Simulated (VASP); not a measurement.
**K: K into a neighbouring K vacancy**

Aim: the barrier for one hop in K: K into a neighbouring K vacancy.

Main program and level: VASP 6.6.1; PBEsol; plane waves and PAW (K_pv).

## Step 1: The host crystal

It takes space group Im-3m (No. 229, cubic). The conventional cell has a = 5.230 Å, b = 5.230 Å, c = 5.230 Å, α = 90.00°, β = 90.00°, γ = 90.00°. K has 8 K at 4.53 Å nearest.

As a file:

```xyz
1
Lattice="-2.6150 2.6150 2.6150 2.6150 -2.6150 2.6150 2.6150 2.6150 -2.6150" Properties=species:S:1:pos:R:3 pbc="T T T"
K     0.0000    0.0000    0.0000
```

## Step 2: Relax the host

The later steps need the crystal at this functional's own lattice; a raised cutoff keeps the stress reliable while the cell changes.

The input, INCAR:

```
SYSTEM = K
PREC = Accurate
ENCUT = 350
EDIFF = 1E-06
NELM = 120
ISMEAR = 1
SIGMA = 0.15
LREAL = .FALSE.
ALGO = Normal
GGA = PS
NBANDS = 9
LORBIT = 11
LWAVE = .FALSE.
LCHARG = .FALSE.
KPAR = 6
IBRION = 2
NSW = 40
ISIF = 3
EDIFFG = -0.02
POTIM = 0.4
```

The input, POSCAR:

```
K
1.0
   -2.6150000000      2.6150000000      2.6150000000
    2.6150000000     -2.6150000000      2.6150000000
    2.6150000000      2.6150000000     -2.6150000000
K
1
Direct
    0.0000000000      0.0000000000      0.0000000000
```

The input, KPOINTS:

```
Automatic mesh
0
Gamma
9 9 9
0 0 0
```

PAW data sets: K_pv (PBE family, release 64).

Run with:

```
> mpirun -np 6 vasp_std
```

The log of the run:

```text
[banner, memory and clock lines left out]
running    6 mpi-ranks, on    1 nodes
 distrk:  each k-point on    1 cores,    6 groups
 distr:  one band on    1 cores,    1 groups

 POSCAR found type information on POSCAR K
 POSCAR found :  1 types and       1 ions
|                                                                             |
|           W    W    AA    RRRRR   N    N  II  N    N   GGGG   !!!           |
|           W    W   A  A   R    R  NN   N  II  NN   N  G    G  !!!           |
|           W    W  A    A  R    R  N N  N  II  N N  N  G       !!!           |
|           W WW W  AAAAAA  RRRRR   N  N N  II  N  N N  G  GGG   !            |
|           WW  WW  A    A  R   R   N   NN  II  N   NN  G    G                |
|           W    W  A    A  R    R  N    N  II  N    N   GGGG   !!!           |
|                                                                             |
|     For optimal performance we recommend to set                             |
|       NCORE = 2 up to number-of-cores-per-socket                            |
|     NCORE specifies how many cores store one orbital (NPAR=cpu/NCORE).      |
|     This setting can greatly improve the performance of VASP for DFT.       |
|     The default, NCORE=1 might be grossly inefficient on modern             |
|     multi-core architectures or massively parallel machines. Do your        |
|     Unfortunately you need to use the default for GW and RPA                |
|     calculations (for HF NCORE is supported but not extensively tested      |
|     yet).                                                                   |
|                                                                             |

|                                                                             |
|               ----> ADVICE to this user running VASP <----                  |
|                                                                             |
|     You enforced a specific xc type in the INCAR file but a different       |
|     [... a line on the potential file left out ...]
|     I HOPE YOU KNOW WHAT YOU ARE DOING!                                     |
|                                                                             |

 LDA part: xc-table for (Slater+PW92), standard interpolation
 POSCAR, INCAR and KPOINTS ok, starting setup
 FFT: planning ... GRIDC
 FFT: planning ... GRID_SOFT
 FFT: planning ... GRID
 WAVECAR not read
 entering main loop
       N       E                     dE             d eps       ncg     rms          rms(c)
DAV:   1     0.105454232244E+02    0.10545E+02   -0.26863E+03   646   0.402E+02
DAV:   2    -0.102973212483E+01   -0.11575E+02   -0.11514E+02   722   0.770E+01
DAV:   3    -0.111632145826E+01   -0.86589E-01   -0.86581E-01   900   0.714E+00
DAV:   4    -0.111648954057E+01   -0.16808E-03   -0.16808E-03   770   0.254E-01
DAV:   5    -0.111649014812E+01   -0.60754E-06   -0.60751E-06   851   0.144E-02    0.129E+00
DAV:   6    -0.111541767309E+01    0.10725E-02   -0.24463E-03   716   0.339E-01    0.814E-01
DAV:   7    -0.111542941533E+01   -0.11742E-04   -0.47116E-03   713   0.465E-01    0.540E-02
DAV:   8    -0.111541091196E+01    0.18503E-04   -0.20904E-04   701   0.115E-01    0.171E-02
DAV:   9    -0.111541605695E+01   -0.51450E-05   -0.75422E-06   709   0.221E-02    0.238E-03
DAV:  10    -0.111541580740E+01    0.24955E-06   -0.12579E-06   701   0.772E-03
   1 F= -.11154158E+01 E0= -.11154222E+01  d E =-.111542E+01
 curvature:   0.00 expect dE= 0.000E+00 dE for cont linesearch  0.000E+00
 trial: gam= 0.00000 g(F)=  0.844E-63 g(S)=  0.232E-04 ort = 0.000E+00 (trialstep = 0.100E+01)
 search vector abs. value=  0.232E-04
 reached required accuracy - stopping structural energy minimisation
```

The job ended after 3.8 s (6 MPI ranks of Intel Xeon Platinum 8259CL at 2.50GHz (Skylake/Cascade Lake), shared host; peak memory 0.87 GiB; 14 s of CPU time).

The logs omit lines about the potential files and the build; timing stands in the text.

Parts of OUTCAR (step 2):

```text
ion  position               nearest neighbor table
   1  0.000  0.000  0.000-

  LATTYP: Found a body centered cubic cell.
 ALAT       =     5.2300000000

 Subroutine GETGRP returns: Found 48 space group operations
 (whereof 48 operations were pure point group operations)

The static configuration has the point symmetry O_h .

 Found     35 irreducible k-points:

   k-points           NKPTS =     35   k-points in BZ     NKDIM =     35   number of bands    NBANDS=      9

   dimension x,y,z NGX =    28 NGY =   28 NGZ =   28
   dimension x,y,z NGXF=    56 NGYF=   56 NGZF=   56

   ENCUT  =  350.0 eV  25.72 Ry    5.07 a.u.   6.91  6.91  6.91*2*pi/ulx,y,z

   NELECT =       7.0000    total number of electrons

 k-points in reciprocal lattice and weights: Automatic mesh
   0.00000000  0.00000000  0.00000000       0.001
   0.11111111  0.00000000  0.00000000       0.016
   0.22222222  0.00000000  0.00000000       0.016
   0.33333333  0.00000000  0.00000000       0.016
   0.44444444  0.00000000  0.00000000       0.016
   0.11111111  0.11111111  0.00000000       0.033
   0.22222222  0.11111111  0.00000000       0.066
   0.33333333  0.11111111  0.00000000       0.066
   0.44444444  0.11111111  0.00000000       0.033
[...]
-0.44444444 -0.44444444  0.33333333       0.011
  -0.44444444  0.44444444  0.44444444       0.008

 average (electrostatic) potential at core
       1 -17.1928

 E-fermi :  -1.1986

 k-point     1 :       0.0000    0.0000    0.0000
  band No.  band energies     occupation
      1     -16.6869      2.00000
      2     -16.6869      2.00000
      3     -16.6869      2.00000
      4      -3.4133      2.00000
      5       3.1447      0.00000
      6       3.1447      0.00000
      7       3.1447      0.00000
      8       4.1181      0.00000
      9       4.1181      0.00000

 k-point     2 :       0.1111    0.0000    0.0000
  band No.  band energies     occupation
      1     -16.6960      2.00000
      2     -16.6899      2.00000
      3     -16.6869      2.00000
      4      -3.2560      2.00000
      5       2.8795      0.00000
      6       2.9430      0.00000
      7       3.2756      0.00000
      8       3.8866      0.00000
      9       4.0775      0.00000

 k-point     3 :       0.2222    0.0000    0.0000
  band No.  band energies     occupation
      1     -16.7187      2.00000
      2     -16.6975      2.00000
      3     -16.6869      2.00000
      4      -2.7973      2.00000
      5       2.0073      0.00000
      6       2.5403      0.00000
      7       3.6623      0.00000
      8       3.8976      0.00000
      9       4.0517      0.00000

  Total       -0.0141682     -0.0141682     -0.0141682     -0.0000000      0.0000000     -0.0000000
  in kB       -0.3173592     -0.3173592     -0.3173592     -0.0000000      0.0000000     -0.0000000
  external PRESSURE =      -0.3173592 kB  Pullay stress =       0.0000000 kB

  energy-cutoff  :      350.00
  volume of cell :       71.53
      direct lattice vectors                 reciprocal lattice vectors
    -2.615000000  2.615000000  2.615000000     0.000000000  0.191204589  0.191204589
     2.615000000 -2.615000000  2.615000000     0.191204589  0.000000000  0.191204589
     2.615000000  2.615000000 -2.615000000     0.191204589  0.191204589  0.000000000

 POSITION                                       TOTAL-FORCE (eV/Angst)
 -----------------------------------------------------------------------------------
      0.00000      0.00000      0.00000        -0.000000     -0.000000      0.000000
 -----------------------------------------------------------------------------------
    total drift:                               -0.000000     -0.000000     -0.000000

  FREE ENERGIE OF THE ION-ELECTRON SYSTEM (eV)
  ---------------------------------------------------
  free  energy   TOTEN  =        -1.1154158074 eV

  energy  without entropy=       -1.1154348371  energy(sigma->0) =       -1.11542215

 reached required accuracy - stopping structural energy minimisation

 total charge
# of ion       s       p       d       tot
------------------------------------------
    1        0.151   6.015   0.012   6.177

[... 3 further parts left out ...]
```

This run has no spin polarisation. Its electron count is odd, so without a moment it is a metal by construction. The k-mesh is coarse for a metal. The PAW data sets were made with PBE, which is usual practice but a small mismatch for other functionals. The run keeps the 48 symmetry operations of its start, so it cannot find a distortion of lower symmetry.

Little changed from the start: no atom moved by 0.005 Å and no cell edge by 0.1 %.

Numbers from this step:

```yaml
electronic_cycles: 10
electrons: 7
free_energy_toten: -1.115 eV
fermi_energy: -1.199 eV
metallic: yes
```

The start already met the threshold, so nothing moved.

(Part 1 of 5 ends here.)

[Lines on the potential files, build, host, timing and source positions are cut from VASP's logs without a mark.]

[Logs are printed without paths, hosts, clocks, repeated set-up lines and the standing remarks that a program may print on its own settings, such as how far it seeks lower states.]

[Hosts, paths, dates, database ids (printed as entryN), source tags and the programs' standing remarks are cut or masked in the printed files.]

[Runs that stopped without an error message from VASP are left out.]
